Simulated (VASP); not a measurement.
OSZICAR of a VASP run on ZnF₂ (rutile):

### OSZICAR
```
       N       E                     dE             d eps       ncg     rms          rms(c)
DAV:   1     0.643464281488E+03    0.64346E+03   -0.31130E+04  1535   0.273E+03
DAV:   2     0.436261712751E+02   -0.59984E+03   -0.57518E+03  1615   0.606E+02
DAV:   3    -0.243374992717E+02   -0.67964E+02   -0.67579E+02  1691   0.208E+02
DAV:   4    -0.258646697404E+02   -0.15272E+01   -0.15253E+01  1754   0.327E+01
DAV:   5    -0.258777517443E+02   -0.13082E-01   -0.13081E-01  1691   0.305E+00    0.201E+01
DAV:   6    -0.237451935386E+02    0.21326E+01   -0.61102E+00  2511   0.399E+01    0.132E+01
DAV:   7    -0.238142210951E+02   -0.69028E-01   -0.16691E+00  1551   0.974E+00    0.668E+00
DAV:   8    -0.238157554613E+02   -0.15344E-02   -0.35626E-01  2314   0.133E+01    0.107E+00
DAV:   9    -0.237934078029E+02    0.22348E-01   -0.95072E-02  2459   0.104E+01    0.231E-01
DAV:  10    -0.237956830651E+02   -0.22753E-02   -0.26026E-02  2256   0.186E+00    0.171E-01
DAV:  11    -0.237952744117E+02    0.40865E-03   -0.22380E-03  2331   0.119E+00    0.458E-02
DAV:  12    -0.237953448361E+02   -0.70424E-04   -0.55503E-04  1689   0.209E-01    0.234E-02
DAV:  13    -0.237953367277E+02    0.81084E-05   -0.25501E-05  2084   0.112E-01    0.134E-02
DAV:  14    -0.237953349610E+02    0.17668E-05   -0.14089E-05  1705   0.365E-02    0.238E-03
DAV:  15    -0.237953348121E+02    0.14889E-06   -0.53444E-07   975   0.256E-02
   1 F= -.73296721E+01 E0= -.73296721E+01  d E =-.732967E+01
       N       E                     dE             d eps       ncg     rms          rms(c)
DAV:   1    -0.317659507849E+02   -0.79706E+01   -0.16999E+02  1844   0.183E+02    0.267E+01
DAV:   2    -0.224365531493E+02    0.93294E+01   -0.33677E+01  2007   0.684E+01    0.917E+00
DAV:   3    -0.216966350735E+02    0.73992E+00   -0.12830E+00  1860   0.122E+01    0.400E+00
DAV:   4    -0.214727998952E+02    0.22384E+00   -0.18266E-01  2513   0.125E+01    0.620E-01
DAV:   5    -0.214775834134E+02   -0.47835E-02   -0.87763E-02  1586   0.304E+00    0.307E-01
DAV:   6    -0.214772139314E+02    0.36948E-03   -0.18575E-02  2301   0.180E+00    0.202E-01
DAV:   7    -0.214766914947E+02    0.52244E-03   -0.47438E-03  2341   0.132E+00    0.447E-02
DAV:   8    -0.214767147046E+02   -0.23210E-04   -0.46463E-04  1545   0.243E-01    0.310E-02
DAV:   9    -0.214767046504E+02    0.10054E-04   -0.79949E-05  1698   0.681E-02    0.464E-03
DAV:  10    -0.214767048426E+02   -0.19225E-06   -0.18120E-06  1035   0.224E-02
   2 F= -.71180202E+01 E0= -.71180202E+01  d E =0.211652E+00
       N       E                     dE             d eps       ncg     rms          rms(c)
DAV:   1    -0.266080757625E+02   -0.51314E+01   -0.62891E+01  2015   0.112E+02    0.150E+01
DAV:   2    -0.234752093807E+02    0.31329E+01   -0.93386E+00  1861   0.401E+01    0.578E+00
DAV:   3    -0.231534538145E+02    0.32176E+00   -0.60846E-01  1782   0.222E+01    0.283E+00
DAV:   4    -0.230794267831E+02    0.74027E-01   -0.14350E-01  2373   0.701E+00    0.399E-01
DAV:   5    -0.230812697692E+02   -0.18430E-02   -0.32847E-02  1614   0.174E+00    0.131E-01
DAV:   6    -0.230810988086E+02    0.17096E-03   -0.81593E-04  1740   0.254E-01    0.586E-02
DAV:   7    -0.230811659023E+02   -0.67094E-04   -0.18799E-05  2273   0.102E-01    0.508E-02
DAV:   8    -0.230811419778E+02    0.23924E-04   -0.13098E-04  2100   0.121E-01    0.608E-03
DAV:   9    -0.230811424859E+02   -0.50810E-06   -0.43734E-06  1520   0.221E-02
   3 F= -.74861780E+01 E0= -.74861780E+01  d E =-.156506E+00
       N       E                     dE             d eps       ncg     rms          rms(c)
DAV:   1    -0.230647634463E+02    0.16379E-01   -0.11226E-02  1870   0.151E+00    0.204E-01
DAV:   2    -0.230641847611E+02    0.57869E-03   -0.18794E-03  1835   0.554E-01    0.720E-02
DAV:   3    -0.230641320024E+02    0.52759E-04   -0.97968E-05  1914   0.240E-01    0.344E-02
DAV:   4    -0.230641186000E+02    0.13402E-04   -0.23490E-05  2146   0.102E-01    0.490E-03
DAV:   5    -0.230641189079E+02   -0.30793E-06   -0.61872E-06  1493   0.385E-02
   4 F= -.74862478E+01 E0= -.74862478E+01  d E =-.156576E+00
       N       E                     dE             d eps       ncg     rms          rms(c)
DAV:   1    -0.230473051113E+02    0.16813E-01   -0.11464E-02  1870   0.152E+00    0.208E-01
DAV:   2    -0.230467050111E+02    0.60010E-03   -0.19464E-03  1842   0.562E-01    0.737E-02
DAV:   3    -0.230466505458E+02    0.54465E-04   -0.10171E-04  1900   0.244E-01    0.353E-02
DAV:   4    -0.230466367965E+02    0.13749E-04   -0.25179E-05  2232   0.103E-01    0.523E-03
DAV:   5    -0.230466370403E+02   -0.24375E-06   -0.58481E-06  1537   0.385E-02
   5 F= -.74861882E+01 E0= -.74861882E+01  d E =-.156516E+00
       N       E                     dE             d eps       ncg     rms          rms(c)
DAV:   1    -0.230449599106E+02    0.16769E-02   -0.32128E-01  1488   0.450E+00    0.565E-01
DAV:   2    -0.230423087659E+02    0.26511E-02   -0.11469E-02  1789   0.144E+00    0.337E-01
DAV:   3    -0.230405397214E+02    0.17690E-02   -0.14520E-03  2355   0.545E-01    0.529E-02
DAV:   4    -0.230405391238E+02    0.59769E-06   -0.35937E-04  1630   0.162E-01    0.186E-02
DAV:   5    -0.230405385685E+02    0.55526E-06   -0.18788E-05  1737   0.532E-02    0.609E-03
DAV:   6    -0.230405387822E+02   -0.21368E-06   -0.31564E-06  1381   0.223E-02
   6 F= -.74878807E+01 E0= -.74878807E+01  d E =-.169247E-02
       N       E                     dE             d eps       ncg     rms          rms(c)
DAV:   1    -0.230374123722E+02    0.31262E-02   -0.14745E-01  1488   0.305E+00    0.383E-01
DAV:   2    -0.230361919651E+02    0.12204E-02   -0.52756E-03  1789   0.980E-01    0.228E-01
DAV:   3    -0.230353793178E+02    0.81265E-03   -0.66681E-04  2354   0.370E-01    0.361E-02
DAV:   4    -0.230353787501E+02    0.56767E-06   -0.16565E-04  1645   0.111E-01    0.126E-02
DAV:   5    -0.230353785120E+02    0.23807E-06   -0.87399E-06  1698   0.373E-02
   7 F= -.74881480E+01 E0= -.74881480E+01  d E =-.195975E-02
       N       E                     dE             d eps       ncg     rms          rms(c)
DAV:   1    -0.230757313790E+02   -0.40353E-01   -0.38217E-01  1488   0.545E+00    0.580E-01
DAV:   2    -0.230722968722E+02    0.34345E-02   -0.16157E-02  1719   0.138E+00    0.291E-01
DAV:   3    -0.230712728563E+02    0.10240E-02   -0.76783E-04  2003   0.561E-01    0.123E-01
DAV:   4    -0.230710860407E+02    0.18682E-03   -0.36309E-04  2238   0.213E-01    0.176E-02
DAV:   5    -0.230710874886E+02   -0.14479E-05   -0.37546E-05  1684   0.881E-02    0.732E-03
DAV:   6    -0.230710877950E+02   -0.30637E-06   -0.28791E-06  1349   0.283E-02
   8 F= -.74893485E+01 E0= -.74893485E+01  d E =-.120049E-02
       N       E                     dE             d eps       ncg     rms          rms(c)
DAV:   1    -0.230928275064E+02   -0.21740E-01   -0.12846E-01  1488   0.316E+00    0.336E-01
DAV:   2    -0.230916751066E+02    0.11524E-02   -0.54369E-03  1719   0.799E-01    0.169E-01
DAV:   3    -0.230913315363E+02    0.34357E-03   -0.25573E-04  1996   0.326E-01    0.717E-02
DAV:   4    -0.230912682921E+02    0.63244E-04   -0.12208E-04  2252   0.123E-01    0.102E-02
DAV:   5    -0.230912687521E+02   -0.45992E-06   -0.12706E-05  1638   0.515E-02    0.420E-03
DAV:   6    -0.230912688498E+02   -0.97697E-07   -0.83137E-07   800   0.166E-02
   9 F= -.74895575E+01 E0= -.74895575E+01  d E =-.140954E-02
       N       E                     dE             d eps       ncg     rms          rms(c)
DAV:   1    -0.230677634612E+02    0.23505E-01   -0.33140E-01  1488   0.495E+00    0.425E-01
DAV:   2    -0.230663090360E+02    0.14544E-02   -0.15036E-02  1719   0.121E+00    0.190E-01
DAV:   3    -0.230658467598E+02    0.46228E-03   -0.36635E-04  2002   0.549E-01    0.912E-02
DAV:   4    -0.230657346417E+02    0.11212E-03   -0.24675E-04  2301   0.194E-01    0.152E-02
DAV:   5    -0.230657353627E+02   -0.72104E-06   -0.28424E-05  1858   0.927E-02    0.582E-03
DAV:   6    -0.230657355296E+02   -0.16691E-06   -0.22413E-06  1046   0.269E-02
  10 F= -.74904083E+01 E0= -.74904083E+01  d E =-.850770E-03
       N       E                     dE             d eps       ncg     rms          rms(c)
DAV:   1    -0.230516699147E+02    0.14065E-01   -0.10539E-01  1488   0.280E+00    0.240E-01
DAV:   2    -0.230512005433E+02    0.46937E-03   -0.47688E-03  1743   0.692E-01    0.107E-01
DAV:   3    -0.230510528845E+02    0.14766E-03   -0.11878E-04  2024   0.310E-01    0.513E-02
DAV:   4    -0.230510176670E+02    0.35218E-04   -0.78225E-05  2287   0.109E-01    0.855E-03
DAV:   5    -0.230510179491E+02   -0.28214E-06   -0.90158E-06  1642   0.522E-02
  11 F= -.74905707E+01 E0= -.74905707E+01  d E =-.101319E-02
```

Which electronic solver shows in the log?

It is blocked Davidson (ALGO = Normal, or the opening steps of other solvers). The INCAR had ALGO = Normal.

Can the final energy be trusted as converged?

The calculation finished and met its thresholds. It stopped with EDIFF = 1E-6, NELM = 100, NSW = 40 and EDIFFG = -0.02 after 11 ionic steps (PBEsol GGA, plane waves, VASP's PBE PAW potentials (set 64)). Energy and stress use the plane-wave basis of the starting cell.

The compound is ZnF2 in the rutile structure. This run relaxes it under an external pressure of 45 GPa. Symmetry was kept, so distortions that lower it aren't found.
